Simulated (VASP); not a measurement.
Consider the following.

```xyz
2
Lattice="3.0418 0.0000 0.0000 0.0000 3.0418 0.0000 0.0000 0.0000 3.0418" Properties=species:S:1:pos:R:3 pbc="T T T"
Ti     1.5209     1.5209     1.5209
Ru     0.0000     0.0000     0.0000
```

Level of theory: PBE GGA with D3 dispersion (Becke-Johnson damping), VASP's PBE PAW potentials (set 64) (plane waves; VASP). Settings: 400 eV cut-off, Gaussian smearing of 0.050 eV, potentials Ti_sv Ru_pv.

Problem. Give the energies of bands 8 to 16 at the high-symmetry points, in eV from the Fermi level.

Solution. 
```json
[
 {"band": "8", "Γ": "-7.30", "X": "-4.41", "M": "-5.14", "R": "-3.54"},
 {"band": "9", "Γ": "-5.11", "X": "-3.51", "M": "-4.91", "R": "-3.54"},
 {"band": "10", "Γ": "-5.11", "X": "-3.17", "M": "-3.19", "R": "-3.54"},
 {"band": "11", "Γ": "-1.55", "X": "-1.80", "M": "-3.19", "R": "-1.48"},
 {"band": "12", "Γ": "-1.55", "X": "-1.80", "M": "0.52", "R": "-1.48"},
 {"band": "13", "Γ": "-1.55", "X": "-0.99", "M": "0.97", "R": "-1.48"},
 {"band": "14", "Γ": "1.55", "X": "-0.57", "M": "1.36", "R": "0.61"},
 {"band": "15", "Γ": "1.55", "X": "0.64", "M": "1.36", "R": "0.61"},
 {"band": "16", "Γ": "3.32", "X": "0.64", "M": "1.91", "R": "2.98"}
]
```

It has no gap at this level: it comes out as a metal or semimetal.

The structure comes from a measured TiRu entry (Pm-3m) of the Crystallography Open Database, whose conditions weren't checked. It was relaxed first.
